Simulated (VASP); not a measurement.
Level of theory: PBE GGA, VASP's PBE PAW potentials (set 64) (plane waves; VASP).

A VASP calculation is set up with these files.

KPOINTS:
```
K-points
0
gamma
  8 8 8
```

File POSCAR:
```
KI
1
    0.0000000000     3.4949660000     3.4949660000
    3.4949660000     0.0000000000     3.4949660000
    3.4949660000     3.4949660000     0.0000000000
K I
1 1
Direct
  0.0000000000   0.0000000000   0.0000000000
  0.5000000000   0.5000000000   0.5000000000
```

**INCAR**
```
ALGO  =  Normal
EDIFF  =  1E-6
ENCUT  =  300
GGA  =  PE
ISIF  =  2
ISMEAR  =  0
LASPH  =  .TRUE.
LCHARG  =  .FALSE.
LMAXMIX  =  4
LREAL  =  .FALSE.
LWAVE  =  .FALSE.
NELM  =  100
PREC  =  Accurate
SIGMA  =  0.01
SYSTEM  =  KI
```

POTCAR, in this order: K_sv I (PBE.64 set). Program: vasp_std.

The run wrote:

### OSZICAR
```
       N       E                     dE             d eps       ncg     rms          rms(c)
DAV:   1     0.630547222716E+02    0.63055E+02   -0.48632E+03   696   0.739E+02
DAV:   2    -0.216587851448E+01   -0.65221E+02   -0.62714E+02   900   0.193E+02
DAV:   3    -0.547300639270E+01   -0.33071E+01   -0.32988E+01   900   0.415E+01
DAV:   4    -0.561610462891E+01   -0.14310E+00   -0.14301E+00  1168   0.821E+00
DAV:   5    -0.561710513018E+01   -0.10005E-02   -0.10005E-02   892   0.732E-01    0.344E+00
DAV:   6    -0.553806558629E+01    0.79040E-01   -0.11510E-01   812   0.219E+00    0.244E+00
DAV:   7    -0.553572303183E+01    0.23426E-02   -0.13351E-01   852   0.210E+00    0.795E-01
DAV:   8    -0.554027902032E+01   -0.45560E-02   -0.14810E-02   880   0.855E-01    0.103E-01
DAV:   9    -0.554073337729E+01   -0.45436E-03   -0.75318E-04   908   0.189E-01    0.730E-02
DAV:  10    -0.554096046972E+01   -0.22709E-03   -0.20805E-04   788   0.936E-02    0.210E-02
DAV:  11    -0.554098649938E+01   -0.26030E-04   -0.40479E-05   868   0.393E-02    0.118E-02
DAV:  12    -0.554098592716E+01    0.57222E-06   -0.45785E-06   868   0.175E-02
   1 F= -.55409859E+01 E0= -.55409859E+01  d E =-.208749E-23
```

OUTCAR:
```
------------------------ aborting loop because EDIFF is reached ----------------------------------------
  FORCE on cell =-STRESS in cart. coord.  units (eV):
  Direction    XX          YY          ZZ          XY          YZ          ZX
  --------------------------------------------------------------------------------------
  Total        0.5255577      0.5255577      0.5255577      0.0000000      0.0000000     -0.0000000
  in kB        9.8621621      9.8621621      9.8621621      0.0000000      0.0000000     -0.0000000
  external PRESSURE =       9.8621621 kB  Pullay stress =       0.0000000 kB
  volume of cell :       85.38
      direct lattice vectors                 reciprocal lattice vectors
     0.000000000  3.494966000  3.494966000    -0.143062908  0.143062908  0.143062908
     3.494966000  0.000000000  3.494966000     0.143062908 -0.143062908  0.143062908
     3.494966000  3.494966000  0.000000000     0.143062908  0.143062908 -0.143062908
  FREE ENERGIE OF THE ION-ELECTRON SYSTEM (eV)
  ---------------------------------------------------
  free  energy   TOTEN  =        -5.5409859272 eV

  energy  without entropy=       -5.5409859272  energy(sigma->0) =       -5.54098593
```
(Selected blocks of OUTCAR.)

At this cut-off the stress carries a Pulay error, which pulls relaxed volumes low.

The structure comes from a computed database's KI entry; how it stands against other phases isn't given here. The cell was not relaxed at this level.
